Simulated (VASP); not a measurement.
VASP runs on Se (atoms displaced from the space group 152 structure) share one base input (PBE GGA, plane waves, VASP's PBE PAW potentials (set 64)) and change the settings named in each case.

File KPOINTS:
```
Automatic mesh
0
Gamma
5 5 4
0 0 0
```

### INCAR
```
# general
SYSTEM  = Se
PREC    = Accurate
ENCUT   = 400
LREAL   = F
LASPH   = T

# electronic loop
EDIFF   = 1E-6
NELM    = 100
ALGO    = Normal
LMAXMIX = 4

# smearing
ISMEAR  = 0
SIGMA   = 0.05

# functional
GGA     = PE

# ions
ISIF    = 2

# output
LWAVE   = F
LCHARG  = F
```

**POSCAR**
```
Se
4.4463830
  0.5019012082  -0.8649250413   0.0000000000
  0.5019012082   0.8649250413   0.0000000000
  0.0000000000   0.0000000000   1.1427108281
Se
3
direct
  0.0000000000   0.2250000000   0.6666670000
  0.7750000000   0.7750000000   0.0000000000
  0.2459850000   0.0209850000   0.3333330000
```

POTCAR, in this order: Se (PBE.64 set). Program: vasp_std.

| change | E(σ→0) (eV/atom) | plane waves |
|---|---|---|
| base run | -3.4931 | 1616 |
| PREC = Low | -3.4932 | 1616 |
| PREC = Normal | -3.4931 | 1616 |
| PREC = Single | -3.4931 | 1616 |
| ADDGRID = .TRUE. | -3.4931 | 1616 |
| LASPH = .FALSE. | ? | 1616 |
| LREAL = Auto | -3.4934 | 1616 |

Question: What belongs in the gaps?

Answer: 
- LASPH = .FALSE., E(σ→0) (eV/atom): -3.4879

Left out are runs that ran out of time, are held back, or changed the cell or the kind of run, fixed moments of cells without a moment, rows past the twelfth, gaps on odd meshes, pressures of charged cells and columns that move by less than the noise.

The compound is Se in the trig structure. The cell was not relaxed at this level, it is distorted from the ideal structure.
